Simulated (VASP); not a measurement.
The system is ZnCuCl6.

```
Cu Cl Zn
1.0
     3.10059    5.37037    0.00000
    -3.10059    5.37037    0.00000
     0.00000   -3.58024    5.61399
Cu Cl Zn
1 6 1
Cartesian
  0.0000 3.5802 2.8070
  -1.1782 1.8868 4.2666
  2.0557 3.4066 4.2666
  -0.8775 5.4473 4.2666
  1.1782 5.2737 1.3474
  -2.0557 3.7539 1.3474
  0.8775 1.7131 1.3474
  0.0000 0.0000 0.0000
```

The cell was built by a generator and needn't be a form met in nature.

Base run:

| Property | Result |
| --- | --- |
| Program | VASP 6.6.1 |
| Functional | PBEsol |
| Dispersion | D3(BJ) |
| Potentials or basis | VASP PAW PBE potentials, release 64 (Cu, Cl, Zn) |
| Cutoff | 520 eV |
| k mesh | 4 × 4 × 4 |
| Occupations | fermi-dirac, width 0.1 eV |
| Spin | no spin polarisation |

Its results: band gap on the k mesh none (metal or under the smearing width); pressure -4.3 GPa; largest force 1.035 eV/Å.

Problem. The run is repeated on the same cell with these changes: dispersion from D3(BJ) to none; further incar settings from ALGO = Normal; EDIFF = 1e-07; NBANDS = 42 to ALGO = Normal; EDIFF = 1e-06; NBANDS = 42. What comes out?

Solution. Band gap on the k mesh none (metal or under the smearing width); pressure -3.1 GPa; largest force 1.033 eV/Å.

Caveats: the PAW data sets were made with another functional, which shifts forces and pressure a little; an odd number of electrons without spin polarisation forces a metal; a magnetic or distorted state may lie lower; the run has no spin polarisation; semilocal functionals often make such compounds metallic where correlation or magnetic order opens a gap, which also shifts bond lengths; pairwise dispersion overbinds metals, which lowers pressure and volume (some runs).

Wall times with 8 atoms in the input: PBEsol single point, 2.5 min; PBEsol+D3(BJ) single point, 2.6 min. They ran on one MPI rank of Intel Xeon 6975P-C (Granite Rapids). Launch command: `mpirun -np 1 vasp_std > vasp.out`. This isn't a like-for-like benchmark. The hosts were shared with other jobs.
